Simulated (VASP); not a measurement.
Method: LDA (Ceperley-Alder, Perdew-Zunger), VASP's LDA PAW potentials (set 64) (plane waves; VASP).

VASP input:

File POSCAR:
```
Si
1
    5.3767801478     0.0000000000     0.0000000000
    0.0000000000     3.8285099301     0.0000000000
    0.0000000000     0.0000000000     3.8285099301
Si
4
Direct
  0.0000000000   0.0000000000   0.0000000000
  0.2500000000   0.0000000000   0.5000000000
  0.5000000000   0.5000000000   0.5000000000
  0.7500000000   0.5000000000   0.0000000000
```

**KPOINTS_OPT**
```
k-points along high-symmetry lines
15
Line-mode
Reciprocal
  0.000000   0.000000   0.000000 ! GAMMA
  0.500000   0.500000   0.000000 ! S

  0.000000   0.000000   0.000000 ! GAMMA
  0.000000   0.000000   0.500000 ! Z

  0.000000   0.000000   0.000000 ! GAMMA
  0.500000   0.000000   0.000000 ! X

  0.000000   0.000000   0.000000 ! GAMMA
  0.000000   0.500000   0.000000 ! Y

  0.000000   0.000000   0.000000 ! GAMMA
  0.500000   0.000000   0.500000 ! U

  0.000000   0.000000   0.000000 ! GAMMA
  0.000000   0.500000   0.500000 ! T

  0.500000   0.500000   0.000000 ! S
  0.500000   0.500000   0.500000 ! R

  0.000000   0.000000   0.500000 ! Z
  0.500000   0.500000   0.500000 ! R
```

KPOINTS:
```
Automatic mesh
0
Gamma
4 6 6
0 0 0
```

INCAR:
```
ALGO = Normal
EDIFF = 1E-6
ENCUT = 400
ISIF = 2
ISMEAR = 0
LASPH = T
LCHARG = F
LORBIT = 11
LREAL = F
LWAVE = T
NELM = 100
PREC = Accurate
SIGMA = 0.05
SYSTEM = Si
```

POTCAR, in this order: Si (LDA.64 set). Program: vasp_std.

Output of the run:

**OUTCAR**
```
 ion  position               nearest neighbor table
   1  0.000  0.000  0.000-   2 2.34   4 2.34   2 2.34   4 2.34
   2  0.250  0.000  0.500-   1 2.34   3 2.34   1 2.34   3 2.34
   3  0.500  0.500  0.500-   2 2.34   4 2.34   4 2.34   2 2.34
   4  0.750  0.500  0.000-   1 2.34   3 2.34   3 2.34   1 2.34
  LATTYP: Found a simple tetragonal cell.
 ALAT       =     3.8285099301
 C/A-ratio  =     1.4044054334
 Subroutine PRICEL returns following result:
  LATTYP: Found a body centered tetragonal cell.
 ALAT       =     3.8285099301
 C/A-ratio  =     1.4044054334
 Subroutine GETGRP returns: Found 16 space group operations
The static configuration has the point symmetry D_2d.
 The point group associated with its full space group is D_4h.
The dynamic configuration has the point symmetry D_2d.
 Subroutine INISYM returns: Found 16 space group operations
 Subroutine IBZKPT returns following result:
 Found     30 irreducible k-points:

 Following reciprocal coordinates:
            Coordinates               Weight
  0.000000  0.000000  0.000000      1.000000
  0.250000  0.000000  0.000000      2.000000
  0.500000  0.000000  0.000000      1.000000
...
```

OSZICAR:
```
       N       E                     dE             d eps       ncg     rms          rms(c)
DAV:   1     0.229892793212E+02    0.22989E+02   -0.52214E+03   720   0.868E+02
DAV:   2    -0.222747517182E+02   -0.45264E+02   -0.41651E+02   972   0.130E+02
DAV:   3    -0.243357825144E+02   -0.20610E+01   -0.20412E+01   936   0.271E+01
DAV:   4    -0.243670080210E+02   -0.31226E-01   -0.31193E-01   868   0.417E+00
DAV:   5    -0.243676682837E+02   -0.66026E-03   -0.66016E-03   908   0.542E-01    0.722E+00
DAV:   6    -0.239903463670E+02    0.37732E+00   -0.19319E-01   792   0.241E+00    0.436E+00
DAV:   7    -0.238202551755E+02    0.17009E+00   -0.36991E-01   820   0.335E+00    0.324E-01
DAV:   8    -0.238204636800E+02   -0.20850E-03   -0.23172E-02   844   0.103E+00    0.862E-02
DAV:   9    -0.238203762081E+02    0.87472E-04   -0.80585E-04   864   0.179E-01    0.796E-02
DAV:  10    -0.238204010229E+02   -0.24815E-04   -0.59988E-05   860   0.545E-02    0.708E-02
DAV:  11    -0.238204013683E+02   -0.34535E-06   -0.26376E-06   752   0.120E-02
   1 F= -.23820401E+02 E0= -.23820401E+02  d E =-.196648E-10
       N       E                     dE             ncg
       N       E                     dE             ncg
       N       E                     dE             ncg
       N       E                     dE             ncg
```

File OUTCAR:
```
------------------------ aborting loop because EDIFF is reached ----------------------------------------
  FORCE on cell =-STRESS in cart. coord.  units (eV):
  Direction    XX          YY          ZZ          XY          YZ          ZX
  --------------------------------------------------------------------------------------
  Total        0.1624052     -0.0234486     -0.0234486      0.0000000      0.0000000     -0.0000000
  in kB        3.3016322     -0.4767004     -0.4767004      0.0000000      0.0000000     -0.0000000
  external PRESSURE =       0.7827438 kB  Pullay stress =       0.0000000 kB
  volume of cell :       78.81
      direct lattice vectors                 reciprocal lattice vectors
     5.376780148  0.000000000  0.000000000     0.185984915  0.000000000  0.000000000
     0.000000000  3.828509930  0.000000000     0.000000000  0.261198225  0.000000000
     0.000000000  0.000000000  3.828509930     0.000000000  0.000000000  0.261198225
 POSITION                                       TOTAL-FORCE (eV/Angst)
 -----------------------------------------------------------------------------------
      0.00000      0.00000      0.00000         0.000000     -0.000000     -0.000000
      1.34420      0.00000      1.91425         0.000000      0.000000      0.000000
      2.68839      1.91425      1.91425         0.000000     -0.000000     -0.000000
      4.03259      1.91425      0.00000         0.000000      0.000000      0.000000
 -----------------------------------------------------------------------------------
    total drift:                               -0.000000     -0.000000      0.000000
  FREE ENERGIE OF THE ION-ELECTRON SYSTEM (eV)
  ---------------------------------------------------
  free  energy   TOTEN  =       -23.8204013683 eV

  energy  without entropy=      -23.8204013683  energy(sigma->0) =      -23.82040137

 total charge

# of ion       s       p       d       tot
------------------------------------------
    1        0.758   0.959   0.000   1.717
    2        0.758   0.959   0.000   1.717
    3        0.758   0.959   0.000   1.717
    4        0.758   0.959   0.000   1.717
--------------------------------------------------
tot          3.032   3.834   0.000   6.866
```
(Selected blocks of OUTCAR.)

File OUTCAR:
```
 val. band max:        5.9693041505   @ k =   0.0000   0.0000   0.0000

 cond. band min:       6.3836190653   @ k =   0.2500   0.0000   0.0000


 Fermi energy:         6.1753102820

 k-point     1 :       0.0000    0.0000    0.0000
  band No.  band energies     occupation
      1      -6.1307      2.00000
      2      -1.9004      2.00000
      3      -1.9004      2.00000
      4       3.0064      2.00000
      5       3.0064      2.00000
      6       5.9216      2.00000
      7       5.9216      2.00000
      8       5.9693      2.00000
      9       6.4721      0.00000
     10       6.4721      0.00000
     11       8.4513      0.00000
     12       8.4760      0.00000

 k-point     2 :       0.2500    0.0000    0.0000
  band No.  band energies     occupation
      1      -5.8516      2.00000
      2      -3.6843      2.00000
      3       0.2023      2.00000
      4       3.2569      2.00000
      5       3.2569      2.00000
      6       4.6338      2.00000
      7       5.0934      2.00000
      8       5.0934      2.00000
      9       6.3836      0.00000
     10       7.3238      0.00000
     11       7.8576      0.00000
     12       9.6340      0.00000

 k-point     3 :       0.5000    0.0000    0.0000
  band No.  band energies     occupation
      1      -5.0247      2.00000
      2      -5.0247      2.00000
      3       2.4474      2.00000
      4       2.4474      2.00000
      5       3.9876      2.00000
      6       3.9876      2.00000
      7       3.9876      2.00000
      8       3.9876      2.00000
      9       6.9267      0.00000
     10       6.9267      0.00000
     11       8.9758      0.00000
     12       8.9758      0.00000

 k-point     4 :       0.0000    0.1667    0.0000
  band No.  band energies     occupation
      1      -5.8863      2.00000
      2      -2.0449      2.00000
      3      -1.6373      2.00000
      4       1.9875      2.00000
      5       3.2019      2.00000
      6       4.3324      2.00000
...
```

The compound is Si in the diamond structure. This periodic cell stands for a (110) film at a nominal in-plane strain of +0 % and +0 %, but it is not exactly cubic: it is slightly tetragonal (axis ratio 1.4044 against √2 for cubic Si) and carries a stress of 3.3 kB along x. The distortion splits the top of the valence band at Γ, which is threefold in unstrained Si. The conduction band minimum printed above is that of the 4×6×6 mesh; along Γ–X the band dips lower, to 6.3354 eV.
